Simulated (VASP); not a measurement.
Method: revTPSS meta-GGA, VASP's PBE PAW potentials (set 64) (plane waves; VASP).

VASP ran on this input.

POSCAR:
```
Sb
1
    3.9338696184    -2.1641099835    -0.0133145574
    3.9338696184     2.1641099835    -0.0133145574
    2.7553867073     0.0000000000     3.5449572603
Sb
2
Direct
  0.2347186066   0.2347186066   0.2347186066
  0.7652813934   0.7652813934   0.7652813934
```

INCAR:
```
METAGGA = RTPSS
ALGO = Normal
EDIFFG = -0.01
ENCUT = 520   ! plane-wave cut-off (eV)
PREC = Accurate
EDIFF = 1E-7
ISMEAR = 1   ! Methfessel-Paxton
LWAVE = .FALSE.
LASPH = .TRUE.   ! aspherical one-centre terms
IBRION = 2
SYSTEM = Sb
SIGMA = 0.1   ! width (eV)
LREAL = .FALSE.   ! projection in real space or not
ISIF = 4
NSW = 30
LCHARG = .FALSE.
NELM = 100
LMIXTAU = .TRUE.
LMAXMIX = 4
```

File KPOINTS:
```
kpoints
0
Gamma
10 10 10
```

POTCAR, in this order: Sb (PBE.64 set). Program: vasp_std.

Output of the run:

**OSZICAR**
```
       N       E                     dE             d eps       ncg     rms          rms(c)
DAV:   1     0.779075456469E+02    0.77908E+02   -0.38461E+03  2088   0.939E+02
DAV:   2     0.315855414410E+02   -0.46322E+02   -0.45271E+02  2797   0.149E+02
DAV:   3     0.294346975110E+02   -0.21508E+01   -0.20887E+01  2923   0.401E+01
DAV:   4     0.294035067690E+02   -0.31191E-01   -0.31117E-01  2804   0.445E+00
DAV:   5     0.294032816030E+02   -0.22517E-03   -0.22514E-03  2860   0.400E-01    0.331E+00
DAV:   6     0.292127184521E+02   -0.19056E+00   -0.43830E+00  2136   0.280E+01    0.196E+00
DAV:   7     0.291892524243E+02   -0.23466E-01   -0.85154E-02  2706   0.279E+00    0.100E+00
DAV:   8     0.293239921197E+02    0.13474E+00   -0.15418E-01  2139   0.542E+00    0.275E-01
DAV:   9     0.291788725535E+02   -0.14512E+00   -0.10282E-01  2088   0.448E+00    0.355E-02
DAV:  10     0.291782229693E+02   -0.64958E-03   -0.87909E-04  2457   0.297E-01    0.320E-02
DAV:  11     0.291786539958E+02    0.43103E-03   -0.34837E-04  2149   0.263E-01    0.287E-02
DAV:  12     0.291783543733E+02   -0.29962E-03   -0.10730E-03  2094   0.494E-01    0.568E-03
DAV:  13     0.291781954434E+02   -0.15893E-03   -0.26405E-04  2089   0.249E-01    0.841E-03
DAV:  14     0.291781949436E+02   -0.49983E-06   -0.57094E-06  2221   0.352E-02    0.623E-03
DAV:  15     0.291781891339E+02   -0.58097E-05   -0.37750E-06  2101   0.190E-02    0.327E-04
DAV:  16     0.291781887861E+02   -0.34778E-06   -0.49997E-07  2129   0.128E-02    0.915E-04
DAV:  17     0.291781886997E+02   -0.86361E-07   -0.19337E-08  1061   0.190E-03
   1 F= 0.29178189E+02 E0= 0.29178173E+02  d E =0.291782E+02
```

OUTCAR:
```
------------------------ aborting loop because EDIFF is reached ----------------------------------------
  FORCE on cell =-STRESS in cart. coord.  units (eV):
  Direction    XX          YY          ZZ          XY          YZ          ZX
  --------------------------------------------------------------------------------------
  Total       -0.0078477     -0.0021852     -0.0028063      0.0000000      0.0000000     -0.0018754
  in kB       -0.2077653     -0.0578512     -0.0742953      0.0000000      0.0000000     -0.0496508
  external PRESSURE =      -0.1133039 kB  Pullay stress =       0.0000000 kB
  volume of cell :       60.52
      direct lattice vectors                 reciprocal lattice vectors
     3.933869618 -2.164109983 -0.013314557     0.126767821 -0.231041862 -0.098532745
     3.933869618  2.164109983 -0.013314557     0.126767821  0.231041862 -0.098532745
     2.755386707  0.000000000  3.544957260     0.000952258  0.000000000  0.281350687
 POSITION                                       TOTAL-FORCE (eV/Angst)
 -----------------------------------------------------------------------------------
      2.49345      0.00000      0.82582         0.007967      0.000000      0.002639
      8.12968      0.00000      2.69251        -0.007967      0.000000     -0.002639
 -----------------------------------------------------------------------------------
    total drift:                                0.000000     -0.000000      0.000000
  FREE ENERGIE OF THE ION-ELECTRON SYSTEM (eV)
  ---------------------------------------------------
  free  energy   TOTEN  =        29.1781886997 eV

  energy  without entropy=       29.1781420125  energy(sigma->0) =       29.17817314

 reached required accuracy - stopping structural energy minimisation
```
(Selected blocks of OUTCAR.)

OUTCAR:
```
 val. band max:        7.1117282470   @ k =   0.4000   0.3000   0.3000

 cond. band min:       7.2509291041   @ k =   0.5000   0.5000   0.5000


 Fermi energy:         7.1330622942

 k-point     1 :       0.0000    0.0000    0.0000
  band No.  band energies     occupation
      1      -5.5967      2.00000
      2       2.4695      2.00000
      3       5.1822      2.00000
      4       5.3876      2.00000
      5       5.3876      2.00000
      6       9.3649      0.00000
      7       9.9336      0.00000
      8       9.9336      0.00000
      9      12.1691      0.00000

 k-point     2 :       0.1000    0.0000   -0.0000
  band No.  band energies     occupation
      1      -5.4851      2.00000
      2       1.9515      2.00000
      3       5.2120      2.00000
      4       5.3652      2.00000
      5       5.6059      2.00000
      6       9.2822      0.00000
      7       9.6207      0.00000
      8       9.6527      0.00000
      9      11.6991      0.00000

 k-point     3 :       0.2000    0.0000   -0.0000
  band No.  band energies     occupation
      1      -5.1521      2.00000
      2       0.8321      2.00000
      3       5.2246      2.00000
      4       5.3207      2.00000
      5       5.9953      2.00000
      6       8.7949     -0.00000
      7       8.9472     -0.00000
      8       8.9862     -0.00000
      9      11.6709      0.00000

 k-point     4 :       0.3000    0.0000    0.0000
  band No.  band energies     occupation
      1      -4.6044      2.00000
      2      -0.4407      2.00000
      3       5.2816      2.00000
      4       5.2947      2.00000
      5       6.2941      2.00000
      6       8.0871     -0.00000
      7       8.1793     -0.00000
      8       8.2928     -0.00000
      9      12.4046      0.00000

 k-point     5 :       0.4000    0.0000   -0.0000
  band No.  band energies     occupation
      1      -3.8632      2.00000
      2      -1.6657      2.00000
      3       5.3009      2.00000
...
```

Unless said otherwise, spin-orbit coupling is left out, though it shifts the bands of the heavy elements here.

The crystal is Sb in the a7 structure. It was relaxed first. It is a semimetal with no gap in this run: the "val. band max" and "cond. band min" above are only the mesh's nearest levels below and above the Fermi energy. The sixth band dips to 6.97 eV at k = (0.5, 0, 0), below the Fermi energy, and is filled there.
